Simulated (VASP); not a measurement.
Computed with PBE GGA with D3 dispersion (Becke-Johnson damping), VASP's PBE PAW potentials (set 64) (plane waves; VASP 6.6.1).

A VASP calculation is set up with these files.

### POSCAR
```
MoS2 bilayer
1.0
  3.0282183679   0.0000000000   0.0000000000
 -1.5141091840   2.6225139380   0.0000000000
  0.0000000000   0.0000000000  25.4134858807
Mo S
2 4
Cartesian
  1.5141106980   0.8741704385   9.6750002875
 -0.0000015141   1.7483434995  15.7384855932
 -0.0000015141   1.7483434995  11.2407346217
 -0.0000015141   1.7483434995   8.1078302133
  1.5141106980   0.8741704385  17.3056556674
  1.5141106980   0.8741704385  14.1727512590
```

KPOINTS:
```
Automatic mesh
0
Gamma
 12 12 1
```

INCAR:
```
! general
SYSTEM   =  MoS2 bilayer
PREC     =  Accurate
ENCUT    =  400
LREAL    =  .FALSE.
LASPH    =  .TRUE.   ! aspherical one-centre terms

! electronic loop
EDIFF    =  1E-6
NELM     =  100
ALGO     =  Normal
LMAXMIX  =  4   ! l cut-off of mixed one-centre charges

! smearing
ISMEAR   =  0
SIGMA    =  0.05   ! width (eV)

! functional
GGA      =  PE
IVDW     =  12

! ions
IBRION   =  2   ! conjugate gradients
NSW      =  30   ! most ionic steps
ISIF     =  2
EDIFFG   =  -0.02

! output
LWAVE    =  .FALSE.
LCHARG   =  .FALSE.
```

POTCAR, in this order: Mo_sv S (PBE.64 set). Program: vasp_std.

Output of the run:

OSZICAR:
```
       N       E                     dE             d eps       ncg     rms          rms(c)
DAV:   1     0.393466768700E+03    0.39347E+03   -0.25799E+04  1506   0.119E+03
DAV:   2    -0.197754253968E+02   -0.41324E+03   -0.40551E+03  1535   0.324E+02
DAV:   3    -0.447326274713E+02   -0.24957E+02   -0.24737E+02  1426   0.730E+01
DAV:   4    -0.455709807623E+02   -0.83835E+00   -0.83615E+00  1615   0.129E+01
DAV:   5    -0.455868166948E+02   -0.15836E-01   -0.15828E-01  1427   0.190E+00    0.416E+01
DAV:   6    -0.435790810939E+02    0.20077E+01   -0.15395E+01  1337   0.223E+01    0.148E+01
DAV:   7    -0.433743457633E+02    0.20474E+00   -0.77335E+00  1296   0.140E+01    0.915E+00
DAV:   8    -0.430369116469E+02    0.33743E+00   -0.17052E+00  1510   0.733E+00    0.329E+00
DAV:   9    -0.430550434752E+02   -0.18132E-01   -0.19120E-01  1661   0.201E+00    0.182E+00
DAV:  10    -0.430388866733E+02    0.16157E-01   -0.10285E-01  1431   0.179E+00    0.296E-01
DAV:  11    -0.430384644485E+02    0.42222E-03   -0.47729E-03  1510   0.386E-01    0.198E-01
DAV:  12    -0.430383474887E+02    0.11696E-03   -0.41541E-04  1417   0.964E-02    0.127E-01
DAV:  13    -0.430382126089E+02    0.13488E-03   -0.79394E-04  1454   0.129E-01    0.325E-02
DAV:  14    -0.430382661467E+02   -0.53538E-04   -0.50007E-05  1510   0.357E-02    0.175E-02
DAV:  15    -0.430383762615E+02   -0.11011E-03   -0.38698E-05  1271   0.200E-02    0.228E-02
DAV:  16    -0.430384440721E+02   -0.67811E-04   -0.87182E-06  1297   0.132E-02    0.138E-02
DAV:  17    -0.430384934357E+02   -0.49364E-04   -0.65993E-06  1177   0.110E-02    0.538E-03
DAV:  18    -0.430385076023E+02   -0.14167E-04   -0.92349E-07  1043   0.356E-03    0.278E-03
DAV:  19    -0.430385205700E+02   -0.12968E-04   -0.29703E-06  1059   0.513E-03    0.359E-03
DAV:  20    -0.430385345880E+02   -0.14018E-04   -0.46041E-07  1001   0.215E-03    0.381E-03
DAV:  21    -0.430385482079E+02   -0.13620E-04   -0.59820E-07  1011   0.202E-03    0.151E-03
DAV:  22    -0.430385566192E+02   -0.84113E-05   -0.51104E-07  1020   0.176E-03    0.595E-04
DAV:  23    -0.430385584848E+02   -0.18656E-05   -0.68489E-08   897   0.750E-04    0.604E-04
DAV:  24    -0.430385596268E+02   -0.11421E-05   -0.61468E-08   883   0.518E-04    0.440E-04
DAV:  25    -0.430385599546E+02   -0.32776E-06   -0.23317E-08   848   0.419E-04
   1 F= -.45486190E+02 E0= -.45486190E+02  d E =-.454862E+02
       N       E                     dE             d eps       ncg     rms          rms(c)
DAV:   1    -0.430924904954E+02   -0.53931E-01   -0.89309E+00  1192   0.117E+01    0.311E+00
DAV:   2    -0.431262911239E+02   -0.33801E-01   -0.41565E-01  1415   0.288E+00    0.154E+00
DAV:   3    -0.431255415511E+02    0.74957E-03   -0.83322E-03  1490   0.494E-01    0.900E-01
DAV:   4    -0.431257306216E+02   -0.18907E-03   -0.60960E-03  1429   0.413E-01    0.289E-01
DAV:   5    -0.431253383413E+02    0.39228E-03   -0.25872E-03  1414   0.281E-01    0.113E-01
DAV:   6    -0.431253160108E+02    0.22331E-04   -0.22510E-04  1426   0.745E-02    0.755E-02
DAV:   7    -0.431253180475E+02   -0.20367E-05   -0.49666E-05  1313   0.286E-02    0.124E-02
DAV:   8    -0.431253171474E+02    0.90012E-06   -0.14607E-05  1236   0.178E-02    0.369E-03
DAV:   9    -0.431253176134E+02   -0.46603E-06   -0.13961E-06   921   0.573E-03
   2 F= -.45563020E+02 E0= -.45563020E+02  d E =-.768299E-01
       N       E                     dE             d eps       ncg     rms          rms(c)
DAV:   1    -0.431251252180E+02    0.19193E-03   -0.42130E-03  1290   0.251E-01    0.734E-02
DAV:   2    -0.431251421219E+02   -0.16904E-04   -0.19000E-04  1324   0.611E-02    0.333E-02
DAV:   3    -0.431251428144E+02   -0.69255E-06   -0.34686E-06  1243   0.107E-02
   3 F= -.45563060E+02 E0= -.45563060E+02  d E =-.768702E-01
```

OUTCAR:
```
------------------------ aborting loop because EDIFF is reached ----------------------------------------
 Edisp (eV)   -2.43792
  FORCE on cell =-STRESS in cart. coord.  units (eV):
  Direction    XX          YY          ZZ          XY          YZ          ZX
  --------------------------------------------------------------------------------------
  Total       7.57574     7.57574     0.04602    -0.00000    -0.00000     0.00000
  in kB      60.14040    60.14039     0.36533    -0.00000    -0.00000     0.00000
  external pressure =       40.22 kB  Pullay stress =        0.00 kB
  volume of cell :      201.82
      direct lattice vectors                 reciprocal lattice vectors
     3.028218368  0.000000000  0.000000000     0.330227176  0.190656756  0.000000000
    -1.514109184  2.622513938  0.000000000     0.000000000  0.381313512  0.000000000
     0.000000000  0.000000000 25.413485881     0.000000000  0.000000000  0.039349187
 POSITION                                       TOTAL-FORCE (eV/Angst)
 -----------------------------------------------------------------------------------
      1.51411      0.87417      9.67501         0.000000      0.000000     -0.015584
     -0.00000      1.74834     15.73847        -0.000000     -0.000000      0.015584
     -0.00000      1.74834     11.28367         0.000000      0.000000     -0.017571
     -0.00000      1.74834      8.06475         0.000000      0.000000     -0.018155
      1.51411      0.87417     17.34874        -0.000000      0.000000      0.018155
      1.51411      0.87417     14.12981         0.000000     -0.000000      0.017571
 -----------------------------------------------------------------------------------
    total drift:                                0.000000      0.000000      0.000000
  FREE ENERGIE OF THE ION-ELECTRON SYSTEM (eV)
  ---------------------------------------------------
  free  energy   TOTEN  =       -45.5630602417 eV

  energy  without entropy=      -45.5630602417  energy(sigma->0) =      -45.56306024

 reached required accuracy - stopping structural energy minimisation
```
(Selected blocks of OUTCAR.)

CONTCAR:
```
MoS2 bilayer
   1.00000000000000
     3.0282183679000001    0.0000000000000000    0.0000000000000000
    -1.5141091840000001    2.6225139380000000    0.0000000000000000
     0.0000000000000000    0.0000000000000000   25.4134858807000015
  Mo              S
     2     4
Direct
     0.6666669999999968    0.3333330000000032    0.3807038611421621
     0.3333330000000032    0.6666669999999968    0.6192961388578379
     0.3333330000000032    0.6666669999999968    0.4440033345440042
     0.3333330000000032    0.6666669999999968    0.3173411956303283
     0.6666669999999968    0.3333330000000032    0.6826588043696717
     0.6666669999999968    0.3333330000000032    0.5559966654559958
```

The cell holds a wide vacuum, so values per volume refer to the whole cell.

The cell is a sheet with vacuum, built from a generated structure.
